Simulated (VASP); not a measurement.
All values below come from PBE GGA, VASP's PBE PAW potentials (set 64) (plane waves; VASP).

Input for VASP

**KPOINTS**
```
Automatic mesh
0
Gamma
5 5 2
0 0 0
```

**POSCAR**
```
HgS
1
    4.3976750000     0.0000000000     0.0000000000
   -2.1988380000     3.8084980000     0.0000000000
    0.0000000000     0.0000000000     9.6729270000
Hg S
3 3
Direct
  0.2415500000   0.0000000000   0.6666670000
  0.0000000000   0.2415500000   0.3333330000
  0.7584500000   0.7584500000   0.0000000000
  0.5434900000   0.0000000000   0.1666670000
  0.0000000000   0.5434900000   0.8333330000
  0.4565100000   0.4565100000   0.5000000000
```

INCAR:
```
! general
SYSTEM =HgS
PREC   =Accurate
ENCUT  =300   ! plane-wave cut-off (eV)
LREAL  =.FALSE.   ! projection in real space or not
LASPH  =.TRUE.   ! aspherical one-centre terms

! electronic loop
EDIFF  =1E-6   ! SCF stop (eV)
NELM   =100   ! most electronic steps
ALGO   =Normal
LMAXMIX=6

! smearing
ISMEAR =-1   ! Fermi-Dirac
SIGMA  =0.02   ! width (eV)

! functional
GGA    =PE   ! PBE

! ions
ISIF   =2   ! forces and stress, cell fixed

! output
LWAVE  =.FALSE.
LCHARG =.FALSE.
```

POTCAR, in this order: Hg S (PBE.64 set). Program: vasp_std.

What VASP printed:

### OSZICAR
```
       N       E                     dE             d eps       ncg     rms          rms(c)
DAV:   1     0.284467495985E+03    0.28447E+03   -0.19076E+04   640   0.986E+02
DAV:   2    -0.148305252660E+00   -0.28462E+03   -0.27893E+03   752   0.290E+02
DAV:   3    -0.153473811236E+02   -0.15199E+02   -0.15130E+02   776   0.676E+01
DAV:   4    -0.155241817384E+02   -0.17680E+00   -0.17674E+00   704   0.757E+00
DAV:   5    -0.155275194717E+02   -0.33377E-02   -0.33374E-02   800   0.991E-01    0.166E+01
DAV:   6    -0.136745555490E+02    0.18530E+01   -0.51579E+00   840   0.203E+01    0.130E+01
DAV:   7    -0.136796337199E+02   -0.50782E-02   -0.16234E+00   760   0.579E+00    0.543E+00
DAV:   8    -0.136602052759E+02    0.19428E-01   -0.17677E-01   712   0.345E+00    0.768E-01
DAV:   9    -0.136582004464E+02    0.20048E-02   -0.23411E-02   712   0.138E+00    0.205E-01
DAV:  10    -0.136584350328E+02   -0.23459E-03   -0.12877E-03   744   0.200E-01    0.166E-01
DAV:  11    -0.136585488677E+02   -0.11383E-03   -0.62588E-04   696   0.178E-01    0.458E-02
DAV:  12    -0.136585573848E+02   -0.85171E-05   -0.99839E-05   720   0.646E-02    0.335E-02
DAV:  13    -0.136585595270E+02   -0.21423E-05   -0.58838E-06   712   0.171E-02    0.221E-02
DAV:  14    -0.136585575326E+02    0.19944E-05   -0.81604E-06   744   0.237E-02    0.558E-03
DAV:  15    -0.136585577247E+02   -0.19211E-06   -0.17847E-06   448   0.656E-03
   1 F= -.13658558E+02 E0= -.13658558E+02  d E =-.871979E-11
```

**OUTCAR**
```
------------------------ aborting loop because EDIFF is reached ----------------------------------------
  FORCE on cell =-STRESS in cart. coord.  units (eV):
  Direction    XX          YY          ZZ          XY          YZ          ZX
  --------------------------------------------------------------------------------------
  Total        0.4274293      0.4274293      0.8103955     -0.0000001      0.0000000      0.0000000
  in kB        4.2270767      4.2270761      8.0144339     -0.0000006      0.0000000      0.0000000
  external PRESSURE =       5.4895289 kB  Pullay stress =       0.0000000 kB
  volume of cell :      162.01
      direct lattice vectors                 reciprocal lattice vectors
     4.397675000  0.000000000  0.000000000     0.227392884  0.131285382  0.000000000
    -2.198838000  3.808498000  0.000000000     0.000000000  0.262570704  0.000000000
     0.000000000  0.000000000  9.672927000     0.000000000  0.000000000  0.103381324
  FREE ENERGIE OF THE ION-ELECTRON SYSTEM (eV)
  ---------------------------------------------------
  free  energy   TOTEN  =       -13.6585577247 eV

  energy  without entropy=      -13.6585577247  energy(sigma->0) =      -13.65855772
```
(Selected blocks of OUTCAR.)

The structure comes from a computed database's HgS entry, a phase known from measurement. The cell was not relaxed at this level, and its volume differs by -5.9 % from the start's.
